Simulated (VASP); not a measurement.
A 71-atom supercell of SiC (4h) holds Si vacancy in charge state -1. It is relaxed twice with PBE, with the total moment held at 1 and at 3 μB, and the energies are then computed with HSE06 at these fixed structures. Level of theory: HSE06 screened hybrid, VASP's PBE PAW potentials (set 64) (plane waves; VASP). Settings: PREC = Normal, LREAL = Auto, ISYM = 0, NELECT = 285.0, EDIFF = 1E-5, 400 eV cut-off, 1×1×1 Γ-centred mesh, Gaussian smearing of 0.050 eV, potentials Si C.

The cell is charged, with a uniform compensating background. The supercell is sampled at Γ alone, which is coarse: total energies, pressure and levels can be off, energies of defects by several tenths of an eV.

### Question
Which spin state lies lower, and by how much?

### Answer
The state with 3 μB lies lower, by 0.17 eV.

The cell is a supercell with a defect, built from SiC (4h). The cell's shape comes from a PBE relaxation.
